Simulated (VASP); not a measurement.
Here is the system:

```
CELL_PARAMETERS angstrom
      9.17207    -4.80564    -0.00020
      9.17207     4.80564    -0.00020
      6.65436     0.00000     7.93350
ATOMIC_POSITIONS crystal
  Mg 0.42750 0.42769 0.42343
  Al 0.17600 0.17600 0.17600
  Al 0.07400 0.07400 0.07400
  Al 0.32160 0.33055 0.32053
  Al 0.42600 0.42600 0.92600
  Al 0.17600 0.17600 0.67600
  Al 0.07400 0.07400 0.57400
  Al 0.32400 0.32400 0.82400
  Al 0.42600 0.92600 0.42600
  Al 0.17600 0.67600 0.17600
  Al 0.07400 0.57400 0.07400
  Al 0.32400 0.82400 0.32400
  Al 0.42600 0.92600 0.92600
  Al 0.17600 0.67600 0.67600
  Al 0.07922 0.57112 0.57657
  Al 0.32400 0.82400 0.82400
  Al 0.92600 0.42600 0.42600
  Al 0.67600 0.17600 0.17600
  Al 0.57400 0.07400 0.07400
  Al 0.82400 0.32400 0.32400
  Al 0.92600 0.42600 0.92600
  Al 0.67600 0.17600 0.67600
  Al 0.57150 0.07890 0.56904
  Al 0.82400 0.32400 0.82400
  Al 0.92600 0.92600 0.42600
  Al 0.67600 0.67600 0.17600
  Al 0.57774 0.56742 0.07779
  Al 0.82400 0.82400 0.32400
  Al 0.92600 0.92600 0.92600
  Al 0.67600 0.67600 0.67600
  Al 0.57400 0.57400 0.57400
  Al 0.82400 0.82400 0.82400
  O  0.22200 0.02800 0.37500
  O  0.02800 0.37500 0.22200
  O  0.27800 0.47200 0.12500
  O  0.12500 0.27800 0.47200
  O  0.47200 0.12500 0.27800
  O  0.37500 0.22200 0.02800
  O  0.22200 0.02800 0.87500
  O  0.02800 0.37500 0.72200
  O  0.27827 0.47585 0.62657
  O  0.12500 0.27800 0.97200
  O  0.47200 0.12500 0.77800
  O  0.37327 0.22831 0.52857
  O  0.22554 0.52267 0.37548
  O  0.02800 0.87500 0.22200
  O  0.27800 0.97200 0.12500
  O  0.12500 0.77800 0.47200
  O  0.46725 0.63020 0.27601
  O  0.37500 0.72200 0.02800
  O  0.22200 0.52800 0.87500
  O  0.02800 0.87500 0.72200
  O  0.27800 0.97200 0.62500
  O  0.12500 0.77800 0.97200
  O  0.47200 0.62500 0.77800
  O  0.37500 0.72200 0.52800
  O  0.72200 0.02800 0.37500
  O  0.53254 0.37637 0.21884
  O  0.77800 0.47200 0.12500
  O  0.62413 0.28222 0.46784
  O  0.97200 0.12500 0.27800
  O  0.87500 0.22200 0.02800
  O  0.72200 0.02800 0.87500
  O  0.52800 0.37500 0.72200
  O  0.77800 0.47200 0.62500
  O  0.62500 0.27800 0.97200
  O  0.97200 0.12500 0.77800
  O  0.87500 0.22200 0.52800
  O  0.72200 0.52800 0.37500
  O  0.52800 0.87500 0.22200
  O  0.77800 0.97200 0.12500
  O  0.62500 0.77800 0.47200
  O  0.97200 0.62500 0.27800
  O  0.87500 0.72200 0.02800
  O  0.72200 0.52800 0.87500
  O  0.52800 0.87500 0.72200
  O  0.77800 0.97200 0.62500
  O  0.62500 0.77800 0.97200
  O  0.97200 0.62500 0.77800
  O  0.87500 0.72200 0.52800
```
Cell charge +1.

Computed with PBE GGA, VASP's PBE PAW potentials (set 64) (plane waves; VASP). Settings: PREC = Normal, LREAL = Auto, ISYM = 0, NELECT = 382.0, EDIFF = 1E-5, 400 eV cut-off, 1×1×1 Γ-centred mesh, Gaussian smearing of 0.050 eV, potentials Mg Al O.

The cell is charged, with a uniform compensating background. The supercell is sampled at Γ alone, which is coarse: total energies, pressure and levels can be off, energies of defects by several tenths of an eV.

The ions are relaxed. Predict the relaxed structure.

```
CELL_PARAMETERS angstrom
      9.17207    -4.80564    -0.00020
      9.17207     4.80564    -0.00020
      6.65436     0.00000     7.93350
ATOMIC_POSITIONS crystal
  Mg 0.42854 0.42913 0.42804
  Al 0.17621 0.17650 0.17601
  Al 0.07395 0.07390 0.07380
  Al 0.32531 0.32565 0.32551
  Al 0.42583 0.42691 0.92637
  Al 0.17569 0.17523 0.67698
  Al 0.07509 0.07309 0.57385
  Al 0.32288 0.32417 0.82505
  Al 0.42686 0.92659 0.42568
  Al 0.17529 0.67719 0.17536
  Al 0.07282 0.57416 0.07509
  Al 0.32378 0.82574 0.32263
  Al 0.42649 0.92655 0.92540
  Al 0.17605 0.67524 0.67755
  Al 0.07517 0.57349 0.57331
  Al 0.32427 0.82372 0.82354
  Al 0.92637 0.42584 0.42664
  Al 0.67708 0.17573 0.17505
  Al 0.57403 0.07536 0.07262
  Al 0.82523 0.32303 0.32363
  Al 0.92597 0.42651 0.92609
  Al 0.67765 0.17611 0.67488
  Al 0.57331 0.07543 0.57297
  Al 0.82388 0.32435 0.82344
  Al 0.92622 0.92594 0.42634
  Al 0.67507 0.67801 0.17570
  Al 0.57350 0.57369 0.07456
  Al 0.82372 0.82383 0.32402
  Al 0.92623 0.92642 0.92618
  Al 0.67643 0.67656 0.67618
  Al 0.57389 0.57396 0.57371
  Al 0.82427 0.82431 0.82385
  O  0.22153 0.02896 0.37456
  O  0.02873 0.37486 0.22147
  O  0.27887 0.47120 0.12533
  O  0.12531 0.27892 0.47097
  O  0.47110 0.12561 0.27866
  O  0.37476 0.22187 0.02855
  O  0.22119 0.02789 0.87548
  O  0.02848 0.37491 0.72155
  O  0.26731 0.47479 0.63691
  O  0.12404 0.27861 0.97278
  O  0.47052 0.12583 0.77840
  O  0.37442 0.21329 0.53086
  O  0.21304 0.53141 0.37420
  O  0.02787 0.87563 0.22104
  O  0.27854 0.97319 0.12366
  O  0.12542 0.77911 0.47042
  O  0.47443 0.63776 0.26673
  O  0.37499 0.72187 0.02787
  O  0.22096 0.52983 0.87735
  O  0.02913 0.87462 0.72168
  O  0.27772 0.96926 0.62561
  O  0.12487 0.77904 0.97154
  O  0.47200 0.62502 0.77828
  O  0.37526 0.72148 0.52796
  O  0.72166 0.02838 0.37469
  O  0.53121 0.37475 0.21259
  O  0.77873 0.47081 0.12522
  O  0.63718 0.26738 0.47413
  O  0.97292 0.12410 0.27827
  O  0.87572 0.22116 0.02769
  O  0.72177 0.02919 0.87430
  O  0.52813 0.37543 0.72096
  O  0.77855 0.47204 0.62471
  O  0.62587 0.27776 0.96885
  O  0.97164 0.12500 0.77881
  O  0.87737 0.22109 0.52944
  O  0.72107 0.52822 0.37509
  O  0.52962 0.87771 0.22072
  O  0.77891 0.97176 0.12475
  O  0.62495 0.77851 0.47182
  O  0.96899 0.62581 0.27758
  O  0.87440 0.72201 0.02896
  O  0.72198 0.52852 0.87447
  O  0.52848 0.87507 0.72146
  O  0.78048 0.96824 0.62609
  O  0.62641 0.78068 0.96751
  O  0.96815 0.62646 0.78032
  O  0.87481 0.72195 0.52836
```
Cell charge +1.

How much energy does the relaxation gain?

The energy (σ→0) changes by -10.7 meV/atom, in 10 ionic steps.

The cell is a supercell with a defect, built from Al2O3 (corundum): Mg_Al, charge +1. The run is not spin-polarised, so no state with unpaired spins was tried.
